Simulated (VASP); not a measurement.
These are PBE GGA, VASP's PBE PAW potentials (set 64) (plane waves; VASP 6.6.1) values and carry that method's errors.

VASP input:

**KPOINTS**
```
Automatic
0
G
  5 3 5
0 0 0
```

File POSCAR:
```
TiO2
9.1399540
  0.5600400177   0.0000000000   0.0000000000
  0.0000000000   1.0000000000   0.0000000000
  0.0000000000   0.0000000000   0.5937569270
Ti O
8 16
direct
  0.1379100000   0.3710300000   0.4025800000
  0.8620900000   0.6289700000   0.5974200000
  0.3620900000   0.6289700000   0.9025800000
  0.6379100000   0.3710300000   0.0974200000
  0.6379100000   0.1289700000   0.5974200000
  0.3620900000   0.8710300000   0.4025800000
  0.8620900000   0.8710300000   0.0974200000
  0.1379100000   0.1289700000   0.9025800000
  0.4647100000   0.2697100000   0.3899900000
  0.5352900000   0.7302900000   0.6100100000
  0.0352900000   0.7302900000   0.8899900000
  0.9647100000   0.2697100000   0.1100100000
  0.9647100000   0.2302900000   0.6100100000
  0.0352900000   0.7697100000   0.3899900000
  0.5352900000   0.7697100000   0.1100100000
  0.4647100000   0.2302900000   0.8899900000
  0.8166300000   0.0104800000   0.8511900000
  0.1833700000   0.9895200000   0.1488100000
  0.6833700000   0.9895200000   0.3511900000
  0.3166300000   0.0104800000   0.6488100000
  0.3166300000   0.4895200000   0.1488100000
  0.6833700000   0.5104800000   0.8511900000
  0.1833700000   0.5104800000   0.6488100000
  0.8166300000   0.4895200000   0.3511900000
```

### INCAR
```
LMAXMIX  =  4
NELM  =  100   ! most electronic steps
EDIFF  =  1E-09
PREC  =  Accurate
SYSTEM  =  TiO2
LREAL  =  Auto   ! projection in real space or not
SIGMA  =  0.01   ! width (eV)
ISMEAR  =  0
ISIF  =  2
ENCUT  =  560   ! plane-wave cut-off (eV)
ALGO  =  Normal   ! blocked Davidson
LCHARG  =  .FALSE.
LWAVE  =  .FALSE.
GGA  =  PE
LASPH  =  .TRUE.   ! aspherical one-centre terms
```

POTCAR, in this order: Ti_sv O (PBE.64 set). Program: vasp_std.

What VASP printed:

**OSZICAR**
```
       N       E                     dE             d eps       ncg     rms          rms(c)
DAV:   1     0.336565071511E+04    0.33657E+04   -0.97816E+04  4140   0.210E+03
DAV:   2     0.505841755832E+03   -0.28598E+04   -0.27372E+04  4140   0.655E+02
DAV:   3    -0.212862415153E+03   -0.71870E+03   -0.68893E+03  5020   0.277E+02
DAV:   4    -0.278207440205E+03   -0.65345E+02   -0.65102E+02  5800   0.924E+01
DAV:   5    -0.282975260440E+03   -0.47678E+01   -0.47658E+01  6632   0.200E+01    0.667E+01
DAV:   6    -0.216195386511E+03    0.66780E+02   -0.44457E+02  5690   0.104E+02    0.256E+01
DAV:   7    -0.215357288606E+03    0.83810E+00   -0.68607E+01  5904   0.330E+01    0.160E+01
DAV:   8    -0.215550897967E+03   -0.19361E+00   -0.16297E+01  5613   0.196E+01    0.827E+00
DAV:   9    -0.214815454578E+03    0.73544E+00   -0.75489E+00  5728   0.127E+01    0.249E+00
DAV:  10    -0.214827996118E+03   -0.12542E-01   -0.58670E-01  6152   0.309E+00    0.566E-01
DAV:  11    -0.214823800197E+03    0.41959E-02   -0.54094E-02  5744   0.903E-01    0.224E-01
DAV:  12    -0.214824483489E+03   -0.68329E-03   -0.36080E-03  5779   0.263E-01    0.118E-01
DAV:  13    -0.214824456053E+03    0.27436E-04   -0.18013E-03  6216   0.160E-01    0.629E-02
DAV:  14    -0.214824438302E+03    0.17751E-04   -0.28540E-04  5788   0.770E-02    0.363E-02
DAV:  15    -0.214824423346E+03    0.14956E-04   -0.22296E-04  5816   0.529E-02    0.121E-02
DAV:  16    -0.214824424066E+03   -0.72072E-06   -0.26728E-05  5916   0.198E-02    0.104E-02
DAV:  17    -0.214824424033E+03    0.33702E-07   -0.30127E-06  5736   0.733E-03    0.454E-03
DAV:  18    -0.214824423812E+03    0.22120E-06   -0.91915E-07  5962   0.469E-03    0.232E-03
DAV:  19    -0.214824423920E+03   -0.10837E-06   -0.75762E-07  5984   0.331E-03    0.852E-04
DAV:  20    -0.214824423925E+03   -0.49695E-08   -0.97598E-08  6024   0.109E-03    0.760E-04
DAV:  21    -0.214824423904E+03    0.20511E-07   -0.58296E-09  4560   0.313E-04    0.561E-04
DAV:  22    -0.214824423885E+03    0.19823E-07   -0.31298E-08  4541   0.619E-04    0.171E-04
DAV:  23    -0.214824423885E+03   -0.84037E-09   -0.53183E-09  3840   0.281E-04
   1 F= -.21482442E+03 E0= -.21482442E+03  d E =-.682042-161
```

### OUTCAR
```
------------------------ aborting loop because EDIFF is reached ----------------------------------------
  FORCE on cell =-STRESS in cart. coord.  units (eV):
  Direction    XX          YY          ZZ          XY          YZ          ZX
  --------------------------------------------------------------------------------------
  Total       14.2192820     13.9455633     13.5878206      0.0000000      0.0000000     -0.0000000
  in kB       89.7280993     88.0008491     85.7433817      0.0000000      0.0000000     -0.0000000
  external PRESSURE =      87.8241100 kB  Pullay stress =       0.0000000 kB
  volume of cell :      253.90
      direct lattice vectors                 reciprocal lattice vectors
     5.118740000  0.000000000  0.000000000     0.195360577  0.000000000  0.000000000
     0.000000000  9.139954000  0.000000000     0.000000000  0.109409741  0.000000000
     0.000000000  0.000000000  5.426911000     0.000000000  0.000000000  0.184266888
 POSITION                                       TOTAL-FORCE (eV/Angst)
 -----------------------------------------------------------------------------------
      0.70593      3.39120      2.18477         0.041825     -0.065641      0.037598
      4.41281      5.74876      3.24215        -0.041825      0.065641     -0.037598
      1.85344      5.74876      4.89822        -0.041825      0.065641      0.037598
      3.26530      3.39120      0.52869         0.041825     -0.065641     -0.037598
      3.26530      1.17878      3.24215         0.041825      0.065641     -0.037598
      1.85344      7.96117      2.18477        -0.041825     -0.065641      0.037598
      4.41281      7.96117      0.52869        -0.041825     -0.065641     -0.037598
      0.70593      1.17878      4.89822         0.041825      0.065641      0.037598
      2.37873      2.46514      2.11644         0.024238     -0.055934      0.026413
      2.74001      6.67482      3.31047        -0.024238      0.055934     -0.026413
      0.18064      6.67482      4.82990        -0.024238      0.055934      0.026413
      4.93810      2.46514      0.59701         0.024238     -0.055934     -0.026413
      4.93810      2.10484      3.31047         0.024238      0.055934     -0.026413
      0.18064      7.03511      2.11644        -0.024238     -0.055934      0.026413
      2.74001      7.03511      0.59701        -0.024238     -0.055934     -0.026413
      2.37873      2.10484      4.82990         0.024238      0.055934      0.026413
      4.18012      0.09579      4.61933        -0.162565     -0.108745     -0.076674
      0.93862      9.04417      0.80758         0.162565      0.108745      0.076674
      3.49799      9.04417      1.90588         0.162565      0.108745     -0.076674
      1.62075      0.09579      3.52103        -0.162565     -0.108745      0.076674
      1.62075      4.47419      0.80758        -0.162565      0.108745      0.076674
      3.49799      4.66576      4.61933         0.162565     -0.108745     -0.076674
      0.93862      4.66576      3.52103         0.162565     -0.108745      0.076674
      4.18012      4.47419      1.90588        -0.162565      0.108745     -0.076674
 -----------------------------------------------------------------------------------
    total drift:                               -0.000000      0.000000      0.000000
  FREE ENERGIE OF THE ION-ELECTRON SYSTEM (eV)
  ---------------------------------------------------
  free  energy   TOTEN  =      -214.8244238854 eV

  energy  without entropy=     -214.8244238854  energy(sigma->0) =     -214.82442389
```
(Selected blocks of OUTCAR.)

The structure comes from a computed database's entry for brookite TiO2 (space group Pbca). The cell was not relaxed at this level, where it is compressed (pressure about 88 kB). The run is one of a series of settings (EDIFF = 1E-09, ENCUT = 560, KPOINTS 5×3×5 Γ-centred mesh against the base run), some of them coarse on purpose.
